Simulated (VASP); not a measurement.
Output of a VASP run:

### OSZICAR
```
       N       E                     dE             d eps       ncg     rms          rms(c)
DAV:   1     0.116426188747E+03    0.11643E+03   -0.95218E+03  6412   0.172E+03
DAV:   2    -0.406072943445E+01   -0.12049E+03   -0.11449E+03  6415   0.299E+02
DAV:   3    -0.794378899462E+01   -0.38831E+01   -0.38233E+01  7957   0.642E+01
DAV:   4    -0.798479469221E+01   -0.41006E-01   -0.40993E-01  6985   0.562E+00
DAV:   5    -0.798606360962E+01   -0.12689E-02   -0.12689E-02  9429   0.109E+00    0.107E+01
DAV:   6    -0.756266877875E+01    0.42339E+00   -0.90444E+00  6350   0.880E+01    0.554E+00
DAV:   7    -0.707199467125E+01    0.49067E+00   -0.31765E+00  7884   0.936E+01    0.527E+00
DAV:   8    -0.703509011976E+01    0.36905E-01   -0.21492E-01  9007   0.110E+01    0.272E+00
DAV:   9    -0.702850967097E+01    0.65804E-02   -0.26748E-02  9675   0.427E+00    0.240E-01
DAV:  10    -0.702765970673E+01    0.84996E-03   -0.63334E-03  9434   0.161E+00    0.127E-01
DAV:  11    -0.702763354728E+01    0.26159E-04   -0.50943E-04  9228   0.756E-01    0.517E-02
DAV:  12    -0.702761353631E+01    0.20011E-04   -0.71062E-05  8413   0.293E-01    0.138E-02
DAV:  13    -0.702761235804E+01    0.11783E-05   -0.30571E-06  6743   0.297E-02    0.205E-03
DAV:  14    -0.702761232037E+01    0.37668E-07   -0.57575E-07  3765   0.914E-03
   1 F= -.70276123E+01 E0= -.70274792E+01  d E =-.702761E+01
       N       E                     dE             d eps       ncg     rms          rms(c)
DAV:   1    -0.703336544464E+01   -0.57531E-02   -0.36059E+00  6247   0.140E+01    0.117E-01
DAV:   2    -0.703908832667E+01   -0.57229E-02   -0.58582E-02  9777   0.367E+00    0.191E-01
DAV:   3    -0.703872628445E+01    0.36204E-03   -0.77266E-04  7935   0.908E-01    0.104E-01
DAV:   4    -0.703868954570E+01    0.36739E-04   -0.29651E-05  7480   0.484E-02    0.969E-02
DAV:   5    -0.703847331557E+01    0.21623E-03   -0.68987E-04  9232   0.367E-01    0.196E-02
DAV:   6    -0.703847608055E+01   -0.27650E-05   -0.48266E-05  9710   0.180E-01    0.157E-02
DAV:   7    -0.703847172204E+01    0.43585E-05   -0.93374E-06  9278   0.615E-02    0.614E-03
DAV:   8    -0.703847101107E+01    0.71097E-06   -0.15500E-06  3638   0.296E-02
   2 F= -.70384710E+01 E0= -.70383199E+01  d E =-.108587E-01
       N       E                     dE             d eps       ncg     rms          rms(c)
DAV:   1    -0.700496498111E+01    0.33507E-01   -0.27345E+01  6261   0.405E+01    0.337E-01
DAV:   2    -0.705512587994E+01   -0.50161E-01   -0.50979E-01  9716   0.905E+00    0.468E-01
DAV:   3    -0.705285006773E+01    0.22758E-02   -0.51470E-03  8297   0.230E+00    0.270E-01
DAV:   4    -0.705254882613E+01    0.30124E-03   -0.21891E-04  7703   0.151E-01    0.251E-01
DAV:   5    -0.705102985092E+01    0.15190E-02   -0.51138E-03  9159   0.849E-01    0.403E-02
DAV:   6    -0.705102980201E+01    0.48907E-07   -0.15501E-04  9265   0.329E-01    0.247E-02
DAV:   7    -0.705102009573E+01    0.97063E-05   -0.42378E-05  9490   0.164E-01    0.582E-03
DAV:   8    -0.705102022846E+01   -0.13273E-06   -0.90107E-07  3911   0.230E-02
   3 F= -.70510202E+01 E0= -.70508462E+01  d E =-.234079E-01
```

### OUTCAR
```
------------------------ aborting loop because EDIFF is reached ----------------------------------------
  FORCE on cell =-STRESS in cart. coord.  units (eV):
  Direction    XX          YY          ZZ          XY          YZ          ZX
  --------------------------------------------------------------------------------------
  Total       -0.3923784     -0.3912828     -0.5632771      0.0001113      0.0000000      0.0000000
  in kB      -20.5888972    -20.5314077    -29.5562992      0.0058413      0.0000000      0.0000000
  external PRESSURE =     -23.5588680 kB  Pullay stress =       0.0000000 kB
  volume of cell :       30.53
      direct lattice vectors                 reciprocal lattice vectors
     2.856000000  0.000000000  0.000000000     0.350140056  0.000000000  0.000000000
     0.000000000  2.856000000  0.000000000     0.000000000  0.350140056  0.000000000
     0.000000000  0.000000000  3.743400000     0.000000000  0.000000000  0.267136827
 POSITION                                       TOTAL-FORCE (eV/Angst)
 -----------------------------------------------------------------------------------
      0.06038      0.02394      0.00000        -0.002705      0.005262      0.000000
      1.48762      1.45406      1.87170         0.002705     -0.005262      0.000000
 -----------------------------------------------------------------------------------
    total drift:                               -0.000011     -0.000556      0.000001
  FREE ENERGIE OF THE ION-ELECTRON SYSTEM (eV)
  ---------------------------------------------------
  free  energy   TOTEN  =        -7.0510202285 eV

  energy  without entropy=       -7.0504981871  energy(sigma->0) =       -7.05084621

 reached required accuracy - stopping structural energy minimisation
```
(Selected blocks of OUTCAR.)

### POSCAR
```
CuAu
1
    2.8560000000     0.0000000000     0.0000000000
    0.0000000000     2.8560000000     0.0000000000
    0.0000000000     0.0000000000     3.7434000000
Cu Au
1 1
Direct
  0.0420168067   0.0175070028   0.0000000000
  0.5000000000   0.5000000000   0.5000000000
```

Reconstruct the remaining input files.

Several could match; the one computed here: the input of the run itself, PBE GGA, plane waves, VASP's PBE PAW potentials (set 64).

**INCAR**
```
! general
SYSTEM  = CuAu
PREC    = Accurate
ENCUT   = 400
LREAL   = .FALSE.
LASPH   = .TRUE.

! electronic loop
EDIFF   = 1E-6
NELM    = 100
ALGO    = Normal
LMAXMIX = 6

! smearing
ISMEAR  = 1
SIGMA   = 0.1

! functional
GGA     = PE

! ions
IBRION  = 2
NSW     = 40
ISIF    = 2
EDIFFG  = -0.01

! output
LWAVE   = .FALSE.
LCHARG  = .FALSE.
```

File KPOINTS:
```
Automatic mesh
0
Gamma
10 10 7
0 0 0
```

POTCAR, in this order: Cu Au (PBE.64 set). Program: vasp_std.

The compound is CuAu in the L1_0 structure. In the starting cell atoms are displaced from their ideal sites. This run relaxes the ions in a fixed cell. Symmetry was kept, so distortions that lower it aren't found.
